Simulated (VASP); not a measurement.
# Si (a cell with a defect) in VASP: a series of runs

Runs on Si (a cell with a defect). Level: PBE+D3(BJ). Tasks: single point.

Everything below comes from runs of VASP 6.6.1. Logs are shortened: lines on timing, memory, paths and dates and some standing lists are left out, and cuts for length are marked.

## (1) The cell of the first run

The cell holds a defect, 17 atoms: a = 7.679 Å, b = 7.679 Å, c = 7.679 Å, α = 60.00°, β = 60.00°, γ = 60.00°.

## (2) Single point, PBE+D3(BJ)

File INCAR:

```
SYSTEM = Si
  PREC = Accurate
  ENCUT = 520
  EDIFF = 1E-7
  ISMEAR = 0
  SIGMA = 0.02
  LREAL = Auto
  LASPH = .TRUE.
  NELM = 100
  ALGO = Normal
  ISIF = 2
  LWAVE = .FALSE.
  LCHARG = .FALSE.
  GGA = PE
  IVDW = 12
  NBANDS = 48
```

File KPOINTS:

```
Automatic mesh
0
G
  2 2 2
  0 0 0
```

File POSCAR:

```
Si
1.0
    0.0000000000      5.4300000000      5.4300000000
    5.4300000000      0.0000000000      5.4300000000
    5.4300000000      5.4300000000      0.0000000000
Si
17
Direct
    0.0005737569      0.0002091160      0.0003069061
    0.1249374770      0.1250127993      0.1250251381
    0.0005897790      0.0002080110      0.4989093002
    0.1225003683      0.1215062615      0.6280025783
    0.0005093923      0.4989047882      0.0002994475
    0.1223716390      0.6279464088      0.1216683241
   -0.0052621547      0.5016798343      0.5017995396
    0.1223972376      0.6279392265      0.6280186004
    0.4987992634      0.0002922652      0.0004696133
    0.6282334254      0.1216735727      0.1219603131
    0.5026637201     -0.0070845304      0.5022305709
    0.6282530387      0.1216720074      0.6281650092
    0.5025179558      0.5019752302     -0.0066472376
    0.6281590239      0.6279860958      0.1219516575
    0.5025468692      0.5019792818      0.5021988029
    0.6261092081      0.6243786372      0.6247931860
    0.3760834254      0.3743817680      0.3748042357
```

Potentials or basis: VASP PAW PBE potentials, release 64 (Si).

The run is started by

```console
$ cat potpaw_PBE.64/Si/POTCAR > POTCAR
$ mpirun -np 1 vasp_std > vasp.out
```

OUTCAR:

```text
SYSTEM = Si
   PREC = Accurate
   ENCUT = 520
   EDIFF = 1E-7
   ISMEAR = 0
   LREAL = Auto
   LASPH = .TRUE.
   NELM = 100
   ISIF = 2
   GGA = PE
   IVDW = 12
 IVDW          = 12

 ion  position               nearest neighbor table
   1  0.001  0.000  0.000-   6 2.33   4 2.33  10 2.33   2 2.34
   2  0.125  0.125  0.125-   9 2.34   3 2.34   1 2.34   5 2.34
   3  0.001  0.000  0.499-   8 2.33   4 2.33  12 2.33   2 2.34
   4  0.123  0.122  0.628-   3 2.33   1 2.33  11 2.38   7 2.38  17 2.75
   5  0.001  0.499  0.000-   6 2.33   8 2.33  14 2.33   2 2.34
   6  0.122  0.628  0.122-   1 2.33   5 2.33   7 2.38  13 2.38  17 2.75
   7  0.995  0.502  0.502-  16 2.31   6 2.38   8 2.38   4 2.38  17 2.39
   8  0.122  0.628  0.628-   3 2.33   5 2.33   7 2.38  15 2.38  17 2.75
   9  0.499  0.000  0.000-  12 2.33  14 2.33  10 2.33   2 2.34
  10  0.628  0.122  0.122-   9 2.33   1 2.33  11 2.38  13 2.38  17 2.75
  11  0.503  0.993  0.502-  16 2.31   4 2.38  10 2.38  12 2.38  17 2.39
  12  0.628  0.122  0.628-   9 2.33   3 2.33  11 2.38  15 2.38  17 2.75
  13  0.503  0.502  0.993-  16 2.31   6 2.38  14 2.38  10 2.38  17 2.39
  14  0.628  0.628  0.122-   9 2.33   5 2.33  15 2.38  13 2.38  17 2.75
  15  0.503  0.502  0.502-  16 2.31   8 2.38  14 2.38  12 2.38  17 2.39
  16  0.626  0.624  0.625-  11 2.31  15 2.31  13 2.31   7 2.31
  17  0.376  0.374  0.375-   7 2.39  13 2.39  15 2.39  11 2.39  12 2.75  10 2.75  14 2.75   4 2.75
                             8 2.75   6 2.75

  LATTYP: Found a face centered cubic cell.
 ALAT       =    10.8600000000

  Lattice vectors:

 A1 = (   0.0000000000,   5.4300000000,   5.4300000000)
 A2 = (   5.4300000000,   0.0000000000,   5.4300000000)
 A3 = (   5.4300000000,   5.4300000000,   0.0000000000)

Analysis of symmetry for initial positions (statically):
=====================================================================
 Subroutine PRICEL returns:
 Original cell was already a primitive cell.

 Routine SETGRP: Setting up the symmetry group for a
 face centered cubic supercell.

 Subroutine GETGRP returns: Found  1 space group operations
 (whereof  1 operations were pure point group operations)
 out of a pool of 48 trial point group operations.

The static configuration has the point symmetry C_1 .

Analysis of symmetry for dynamics (positions and initial velocities):
=====================================================================
 Subroutine PRICEL returns:
 Original cell was already a primitive cell.

 Routine SETGRP: Setting up the symmetry group for a
 face centered cubic supercell.

 Subroutine GETGRP returns: Found  1 space group operations
 (whereof  1 operations were pure point group operations)
 out of a pool of 48 trial point group operations.

The dynamic configuration has the point symmetry C_1 .

 Subroutine INISYM returns: Found  1 space group operations
 (whereof  1 operations are pure point group operations),
 and found     1 'primitive' translations

----------------------------------------------------------------------------------------

                                     Primitive cell

  volume of cell :     320.2060

  direct lattice vectors                    reciprocal lattice vectors
     0.000000000  5.430000000  5.430000000    -0.092081031  0.092081031  0.092081031
     5.430000000  0.000000000  5.430000000     0.092081031 -0.092081031  0.092081031
     5.430000000  5.430000000  0.000000000     0.092081031  0.092081031 -0.092081031

  length of vectors
     7.679179644  7.679179644  7.679179644     0.159489025  0.159489025  0.159489025

  position of ions in fractional coordinates (direct lattice)
     0.000573757  0.000209116  0.000306906
     0.124937477  0.125012799  0.125025138
     0.000589779  0.000208011  0.498909300
     0.122500368  0.121506262  0.628002578
     0.000509392  0.498904788  0.000299447
     0.122371639  0.627946409  0.121668324
[... 9 lines left out ...]
     0.626109208  0.624378637  0.624793186
     0.376083425  0.374381768  0.374804236

  ion indices of the primitive-cell ions
   primitive index   ion index
                 1           1
                 2           2
                 3           3
                 4           4
                 5           5
                 6           6
[... 9 lines left out ...]
                16          16
                17          17

----------------------------------------------------------------------------------------

 KPOINTS: Automatic mesh

Automatic generation of k-mesh.
 Grid dimensions read from file:
 generate k-points for:    2    2    2

 Generating k-lattice:

  Cartesian coordinates                     Fractional coordinates (reciprocal lattice)
    -0.046040516  0.046040516  0.046040516     0.500000000  0.000000000  0.000000000
     0.046040516 -0.046040516  0.046040516     0.000000000  0.500000000  0.000000000
     0.046040516  0.046040516 -0.046040516     0.000000000  0.000000000  0.500000000

  Length of vectors
     0.079744512  0.079744512  0.079744512

  Shift w.r.t. Gamma in fractional coordinates (k-lattice)
     0.000000000  0.000000000  0.000000000

 Subroutine IBZKPT returns following result:
 ===========================================

 Found      8 irreducible k-points:

 Following reciprocal coordinates:
            Coordinates               Weight
  0.000000  0.000000  0.000000      1.000000
  0.500000  0.000000  0.000000      1.000000
  0.000000  0.500000  0.000000      1.000000
  0.000000  0.000000  0.500000      1.000000
  0.500000  0.500000  0.500000      1.000000
  0.500000  0.500000  0.000000      1.000000
  0.000000  0.500000  0.500000      1.000000
  0.500000  0.000000  0.500000      1.000000
   k-points           NKPTS =      8   k-points in BZ     NKDIM =      8   number of bands    NBANDS=     48
   number of dos      NEDOS =    301   number of ions     NIONS =     17
   total plane-waves  NPLWV = 216000
   dimension x,y,z NGX =    60 NGY =   60 NGZ =   60
   dimension x,y,z NGXF=   120 NGYF=  120 NGZF=  120
   ions per type =              17
   NGX,Y,Z   is equivalent  to a cutoff of  12.99, 12.99, 12.99 a.u.
   NGXF,Y,Z  is equivalent  to a cutoff of  25.98, 25.98, 25.98 a.u.
 SYSTEM =  Si
   PREC   = accura    normal or accurate (medium, high low for compatibility)
   ISTART =      0    job   : 0-new  1-cont  2-samecut
   ICHARG =      2    charge: 1-file 2-atom 10-const
   ISPIN  =      1    spin polarized calculation?
   LNONCOLLINEAR =      F non collinear calculations
   LSORBIT =      F    spin-orbit coupling
   LASPH  =      T    aspherical Exc in radial PAW
   ENCUT  =  520.0 eV  38.22 Ry    6.18 a.u.  14.28 14.28 14.28*2*pi/ulx,y,z
   NELM   =    100;   NELMIN=  2; NELMDL= -5     # of ELM steps
   EDIFF  = 0.1E-06   stopping-criterion for ELM
   LREAL  =      T    real-space projection
   EDIFFG = 0.1E-05   stopping-criterion for IOM
   NSW    =      0    number of steps for IOM
   IBRION =     -1    ionic relax: 0-MD 1-quasi-New 2-CG
   NFREE  =      0    steps in history (QN), initial steepest desc. (CG)
   ISIF   =      2    stress and relaxation
   ISYM   =      2    0-nonsym 1-usesym 2-fastsym
   POTIM  = 0.5000    time-step for ionic-motion
   TEBEG  =    0.0;   TEEND  =   0.0 temperature during run
   PSTRESS=    0.0 pullay stress
   NELECT =      68.0000    total number of electrons
   NUPDOWN=      -1.0000    fix difference up-down
   EMIN   =  10.00;   EMAX   =-10.00  energy-range for DOS
   EFERMI =   0.00;   METHOD = LEGACY
   ISMEAR =     0;   SIGMA  =   0.02  broadening in eV -4-tet -1-fermi 0-gaus
   EFERMI_NEDOS =   21; number of points for ismear=-14 and -15
   IALGO  =     38    algorithm
   IMIX   =      4    mixing-type and parameters
     AMIX     =   0.40;   BMIX     =  1.00
     AMIX_MAG =   1.60;   BMIX_MAG =  1.00
  volume/ion in A,a.u.               =      18.84       127.11
  Fermi-wavevector in a.u.,A,eV,Ry     =   0.976715  1.845724 12.979587  0.953973
  Thomas-Fermi vector in A             =   2.107356
   LORBIT       =      0    0 simple, 1 ext, 2 COOP (PROOUT), +10 PAW based schemes
   GGA     = PE    functional components
   LHFCALC =     F    Hartree Fock is set to
   AEXX    =    0.0000 exact exchange contribution
   IVDW    =    12    specifies the selected vdW correction
   LEPSILON=     F    determine dielectric tensor
   LRPA    =     F    only Hartree local field effects (RPA)
 non-spin polarized calculation
 Gauss-broadening in eV      SIGMA  =   0.02
  energy-cutoff  :      520.00
  volume of cell :      320.21
 maximum number of plane-waves:      8646
 NGX is ok and might be reduce to    60
   NGX = 29   NGY = 29   NGZ = 29

 number of electron      68.0000001 magnetization

 Free energy of the ion-electron system (eV)
  ---------------------------------------------------
  ext. energy  EPLUGINS =         0.00000000
  ---------------------------------------------------
  free energy    TOTEN  =       -87.99007275 eV

  energy without entropy =      -87.98621624  energy(sigma->0) =      -87.98814449

 E-fermi :   6.9195     XC(G=0):  -9.6743

 val. band max:        6.6769662026   @ k =   0.0000   0.0000   0.0000
 cond. band min:       6.9254938342   @ k =   0.5000   0.0000   0.5000
 fundamental gap:      0.2485276316
 Fermi energy:         6.9194682412

 k-point     1 :       0.0000    0.0000    0.0000
  band No.  band energies     occupation
      1      -6.3180      2.00000
      2      -3.7712      2.00000
      3      -3.6288      2.00000
      4      -3.6281      2.00000
      5      -3.6271      2.00000
      6      -2.8076      2.00000
[... 38 lines left out ...]
     45       8.1212      0.00000
     46       9.0621      0.00000

 k-point     2 :       0.5000    0.0000    0.0000
  band No.  band energies     occupation
      1      -5.9164      2.00000
      2      -4.9542      2.00000
      3      -3.5692      2.00000
      4      -3.4272      2.00000
      5      -3.4260      2.00000
      6      -2.9555      2.00000
[... 38 lines left out ...]
     45       9.8147      0.00000
     46       9.9592      0.00000

 k-point     3 :       0.0000    0.5000    0.0000
  band No.  band energies     occupation
      1      -5.9157      2.00000
      2      -4.9559      2.00000
      3      -3.5702      2.00000
      4      -3.4264      2.00000
      5      -3.4246      2.00000
      6      -2.9556      2.00000
[... 38 lines left out ...]
     45       9.8137      0.00000
     46       9.9563      0.00000

 k-point     4 :       0.0000    0.0000    0.5000
  band No.  band energies     occupation
      1      -5.9159      2.00000
      2      -4.9554      2.00000
      3      -3.5699      2.00000
      4      -3.4273      2.00000
      5      -3.4245      2.00000
      6      -2.9556      2.00000
[... 38 lines left out ...]
     45       9.8142      0.00000
     46       9.9569      0.00000

 k-point     5 :       0.5000    0.5000    0.5000
  band No.  band energies     occupation
      1      -5.9159      2.00000
      2      -4.9555      2.00000
      3      -3.5700      2.00000
      4      -3.4272      2.00000
      5      -3.4245      2.00000
      6      -2.9556      2.00000
[... 38 lines left out ...]
     45       9.8141      0.00000
     46       9.9568      0.00000

 k-point     6 :       0.5000    0.5000    0.0000
  band No.  band energies     occupation
      1      -5.7825      2.00000
      2      -4.7234      2.00000
      3      -3.9914      2.00000
      4      -3.8777      2.00000
      5      -3.8774      2.00000
      6      -3.6259      2.00000
[... 38 lines left out ...]
     45      10.1232      0.00000
     46      10.1251      0.00000

 k-point     7 :       0.0000    0.5000    0.5000
  band No.  band energies     occupation
      1      -5.7825      2.00000
      2      -4.7234      2.00000
      3      -3.9914      2.00000
      4      -3.8780      2.00000
      5      -3.8772      2.00000
      6      -3.6259      2.00000
[... 38 lines left out ...]
     45      10.1226      0.00000
     46      10.1258      0.00000

 k-point     8 :       0.5000    0.0000    0.5000
  band No.  band energies     occupation
      1      -5.7825      2.00000
      2      -4.7234      2.00000
      3      -3.9914      2.00000
      4      -3.8781      2.00000
      5      -3.8772      2.00000
      6      -3.6259      2.00000
[... 38 lines left out ...]
     45      10.1225      0.00000
     46      10.1260      0.00000
 [bands above 46 left out]

------------------------ aborting loop because EDIFF is reached ----------------------------------------

 Edisp (eV)   -5.64336

 E8    (eV) :    -2.3346

  FORCE on cell =-STRESS in cart. coord.  units (eV):
  Direction    XX          YY          ZZ          XY          YZ          ZX
  --------------------------------------------------------------------------------------
  -------------------------------------------------------------------------------------
  Total       4.77497     4.77377     4.78156     0.00210     0.00033    -0.00079
  in kB      23.89197    23.88594    23.92492     0.01053     0.00163    -0.00395
  external pressure =       23.90 kB  Pullay stress =        0.00 kB

 VOLUME and BASIS-vectors are now :
 -----------------------------------------------------------------------------
  energy-cutoff  :      520.00
  volume of cell :      320.21
      direct lattice vectors                 reciprocal lattice vectors
     0.000000000  5.430000000  5.430000000    -0.092081031  0.092081031  0.092081031
     5.430000000  0.000000000  5.430000000     0.092081031 -0.092081031  0.092081031
     5.430000000  5.430000000  0.000000000     0.092081031  0.092081031 -0.092081031

 POSITION                                       TOTAL-FORCE (eV/Angst)
 -----------------------------------------------------------------------------------
      0.00280      0.00478      0.00425         0.015150      0.011922      0.013558
      1.35771      1.35730      1.35723        -0.001346      0.001526      0.000599
      2.71021      2.71228      0.00433        -0.012003     -0.014835      0.013280
      4.06983      4.07523      1.32496         0.002687     -0.002435      0.018712
      2.71068      0.00439      2.71182        -0.013232      0.012880     -0.016257
      4.07041      1.32514      4.07423         0.001167      0.023328     -0.002027
[... 9 lines left out ...]
      6.78300      6.79240      6.79015         0.000242     -0.000243     -0.000558
      4.06808      4.07732      4.07503         0.000981     -0.001098     -0.000031
 -----------------------------------------------------------------------------------
    total drift:                                0.006307     -0.008032     -0.000964

  FREE ENERGIE OF THE ION-ELECTRON SYSTEM (eV)
  ---------------------------------------------------
  free  energy   TOTEN  =       -93.6334328656 eV

  energy  without entropy=      -93.6295763520  energy(sigma->0) =      -93.63150461
```

It took 2 min on 1 thread of Intel Xeon 6975P-C (Granite Rapids), shared host; peak memory 0.46 GiB.

What came out:

```yaml
Free_energy: -93.6334 eV
Pressure: 2.4 GPa
Largest_force: 0.025 eV/Å
Band_gap_on_the_k_mesh: zero (band 34 reaches 6.93 eV, above the bottom of band 35 at 6.68 eV)
Dispersion_energy_per_atom: -0.332 eV
```

Forces on the atoms (eV/Å):
```
Si   0.015  0.012  0.014
Si  -0.001  0.002  0.001
Si  -0.012 -0.015  0.013
Si   0.003 -0.002  0.019
Si  -0.013  0.013 -0.016
Si   0.001  0.023 -0.002
Si   0.006 -0.006 -0.006
Si  -0.022 -0.001 -0.002
Si   0.011 -0.011 -0.012
Si   0.015  0.001  0.003
Si   0.004 -0.004  0.006
Si  -0.001 -0.016  0.003
Si   0.001  0.004 -0.002
Si  -0.003  0.002 -0.014
Si  -0.004 -0.001 -0.003
Si   0.000  0.000 -0.001
Si   0.001 -0.001  0.000
```

Caveat: the k points lie up to 0.50 Å⁻¹ apart.

## (3) Single point, PBE+D3(BJ)

File INCAR:

```
PREC = Accurate
ENCUT = 520
EDIFF = 1E-6
ISMEAR = 0
SIGMA = 0.02
LREAL = Auto
LASPH = True
NELM = 60
ALGO = Normal
ISIF = 2
LWAVE = False
LCHARG = False
GGA = PE
IVDW = 12
NBANDS = 48
```

File KPOINTS:

```
Automatic mesh
0
Gamma
  2 2 2
```

File POSCAR:

```
Si
1.0
    0.0000000000      5.4300000000      5.4300000000
    5.4300000000      0.0000000000      5.4300000000
    5.4300000000      5.4300000000      0.0000000000
Si
17
Direct
    0.0001672192      0.0001701657     -0.0005147330
    0.1228092081      0.1234309392      0.1221742173
   -0.0028262431     -0.0024868324      0.5023317680
    0.1229684162      0.1231654696      0.6308820442
   -0.0032667587      0.5036266114     -0.0037886740
    0.1231027624      0.6316020258      0.1220858195
   -0.0027682320      0.5031875691      0.5023015654
    0.1262993554      0.6252205341      0.6236002762
    0.5030066298     -0.0025826888     -0.0034679558
    0.6315738490      0.1233674033      0.1222073665
    0.5029594843     -0.0025101289      0.5023523020
    0.6247697053      0.1265251381      0.6238910681
    0.5033232965      0.5035593923     -0.0037271639
    0.6243584715      0.6251210866      0.1260406077
    0.5000164825      0.5002973297      0.4996319521
    0.6248154696      0.6252003683      0.6236552486
    0.2501848987      0.2504395948      0.2491473297
```

Potentials or basis: VASP PAW PBE potentials, release 64 (Si).

The run is started by

```console
$ cat potpaw_PBE.64/Si/POTCAR > POTCAR
$ mpirun -np 1 vasp_std > vasp.out
```

Run time: 98 s. Hardware: 1 thread of Intel Xeon 6975P-C (Granite Rapids), shared host; peak memory 0.46 GiB.

Results (log left out):

```yaml
Free_energy: -93.6334 eV
Pressure: 2.4 GPa
Largest_force: 0.022 eV/Å
Band_gap_on_the_k_mesh: zero (band 34 reaches 6.93 eV, above the bottom of band 35 at 6.67 eV)
Dispersion_energy_per_atom: -0.332 eV
```

Forces in eV/Å, atoms in the order of the input:
```
Si   0.003  0.001 -0.001
Si  -0.001 -0.002 -0.002
Si  -0.003 -0.011  0.008
Si   0.000 -0.002  0.001
Si  -0.006  0.011  0.010
Si   0.006 -0.004  0.004
Si  -0.007 -0.009  0.008
Si   0.003  0.019 -0.011
Si   0.005 -0.012  0.011
Si  -0.001  0.001  0.001
Si  -0.003 -0.009  0.010
Si   0.016  0.004 -0.003
Si  -0.006 -0.011 -0.010
Si  -0.010  0.002  0.000
Si   0.001  0.003 -0.002
Si   0.002  0.011 -0.018
Si   0.002  0.007 -0.006
```

Levels at points of the mesh, in eV from the Fermi level:
| k point | band 32 | band 33 | band 34 | band 35 | band 36 | band 37 |
| --- | --- | --- | --- | --- | --- | --- |
| (0.00, 0.00, 0.00) | -0.83 | -0.83 | -0.25 | -0.25 | -0.24 | 0.08 |
| (0.50, 0.00, 0.00) | -1.44 | -1.44 | -0.35 | 0.53 | 0.53 | 0.89 |
| (0.00, 0.50, 0.00) | -1.44 | -1.44 | -0.35 | 0.53 | 0.53 | 0.89 |
| (0.00, 0.00, 0.50) | -1.44 | -1.44 | -0.35 | 0.53 | 0.53 | 0.89 |
| (0.50, 0.50, 0.50) | -1.44 | -1.44 | -0.35 | 0.53 | 0.53 | 0.89 |
| (0.50, 0.50, 0.00) | -1.90 | -1.00 | 0.01 | 0.71 | 1.01 | 1.02 |
| (0.00, 0.50, 0.50) | -1.90 | -1.00 | 0.01 | 0.71 | 1.01 | 1.02 |
| (0.50, 0.00, 0.50) | -1.90 | -1.00 | 0.01 | 0.71 | 1.01 | 1.02 |

Caveat: the k points lie up to 0.50 Å⁻¹ apart.
